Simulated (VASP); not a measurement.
Given:

```
CELL_PARAMETERS angstrom
      0.00000     1.72685     1.72685
      1.72685     0.00000     1.72685
      1.72685     1.72685     0.00000
ATOMIC_POSITIONS crystal
  Mn 0.00000 0.00000 0.00000
```

The numbers are results of PBEsol GGA, VASP's PBE PAW potentials (set 64) (plane waves; VASP), not measurements. Numerical set-up: 400 eV cut-off, 20×20×20 Γ-centred mesh, tetrahedra with Blöchl corrections, potentials Mn_pv.

### Question
Predict the energy per atom (σ→0), band gap (on the k-mesh) with the smallest direct gap where there is one.

### Answer

```
Item                                                        Result
------------------------  ----------------------------------------
band gap (on the k-mesh)  none (metal, semimetal or under 0.01 eV)
energy per atom (σ→0)                               -9.675 eV/atom
```

Only differences to runs with the same potentials and settings are physical.

The structure was generated: Mn was put into the fcc type (Fm-3m), which need not be its known phase. It was relaxed first, which changed the volume by -10 %. The run is not spin-polarised, so no magnetic state was tried.
